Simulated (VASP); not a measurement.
Input:

```
CELL_PARAMETERS angstrom
      0.00000     2.42181     2.42181
      2.42181     0.00000     2.42181
      2.42181     2.42181     0.00000
ATOMIC_POSITIONS crystal
  Er 0.00000 0.00000 0.00000
  N  0.50000 0.50000 0.50000
```

Level of theory: PBE GGA, VASP's PBE PAW potentials (set 64) (plane waves; VASP). Run with 500 eV cut-off, 9×9×9 Γ-centred mesh, Gaussian smearing of 0.050 eV, potentials Er_3 N.

The 4f electrons are frozen in the core of the lanthanide potential, so 4f levels, which can set the real gap, and their magnetism are missing.

Question: Predict the energy per atom (σ→0).

Answer: 
The energy per atom (σ→0) is -8.201 eV/atom.

Only differences to runs with the same potentials and settings are physical.

The structure comes from a computed database's ErN entry (Fm-3m); how it stands against other phases isn't given here. It was relaxed first.
